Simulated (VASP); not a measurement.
The cell holds one Ba (bcc) (100) slab, with vacuum along c, ions free to move until forces fall under 0.03 eV/Å, no reconstruction beyond this cell, dipole correction on.

Given:

```xyz
4
Lattice="5.0272 0.0000 0.0000 0.0000 5.0272 0.0000 0.0000 0.0000 25.0758" Properties=species:S:1:pos:R:3 pbc="T T T"
Ba     2.5136     0.0000     8.7372
Ba     0.0000     2.5136    11.3696
Ba     2.5136     0.0000    13.7062
Ba     0.0000     2.5136    16.3386
```

Method: PBE GGA, VASP's PBE PAW potentials (set 64) (plane waves; VASP). Settings: 400 eV cut-off, 6×6×1 Γ-centred mesh, first-order Methfessel-Paxton smearing of 0.10 eV, potentials Ba_sv.

Slab and bulk use different k-meshes, so the surface energy is good to a few per cent at best. Unless said otherwise, spin-orbit coupling is left out, though it shifts the bands of the heavy elements here.

Predict its surface energy, work function, band gap (on the k-mesh).

```
Quantity                                                    Result
------------------------  ----------------------------------------
surface energy                                           0.32 J/m²
work function                                              2.29 eV
band gap (on the k-mesh)  none (metal, semimetal or under 0.01 eV)
```

The cell is a thin slab with vacuum, built from Ba (bcc): (100) face.
